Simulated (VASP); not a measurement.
All values below come from PBE GGA, VASP's PBE PAW potentials (set 64) (plane waves; VASP).

Input for VASP

### INCAR
```
# general
SYSTEM =K2S
PREC   =Accurate
ENCUT  =500
LREAL  =F
LASPH  =T

# electronic loop
EDIFF  =1E-6
NELM   =100
ALGO   =Normal

# smearing
ISMEAR =0
SIGMA  =0.05

# functional
GGA    =PE

# ions
IBRION =2
NSW    =40
ISIF   =3
EDIFFG =-0.02
PSTRESS=50

# output
LWAVE  =F
LCHARG =F
```

KPOINTS:
```
Regular mesh
0
gamma
  6 6 6
0 0 0
```

POSCAR:
```
K2S
1
    0.0000000000     3.5152177110     3.5152177110
    3.5152177110     0.0000000000     3.5152177110
    3.5152177110     3.5152177110     0.0000000000
K S
2 1
Direct
  0.2500000000   0.2500000000   0.2500000000
  0.7500000000   0.7500000000   0.7500000000
  0.0000000000   0.0000000000   0.0000000000
```

POTCAR, in this order: K_sv S (PBE.64 set). Program: vasp_std.

Question: What will the output report for the number of irreducible k-points (NKPTS), largest plane-wave count, number of space-group operations, FFT grid (NGX, NGY, NGZ)?

Answer: 
```json
{
  "number of irreducible k-points (NKPTS)": "16",
  "largest_plane_wave_count": "2229",
  "number_of_space_group_operations": "48",
  "FFT grid (NGX, NGY, NGZ)": "36 × 36 × 36"
}
```

The compound is K2S in the antifluorite structure. It was relaxed first under an external pressure of 5 GPa.
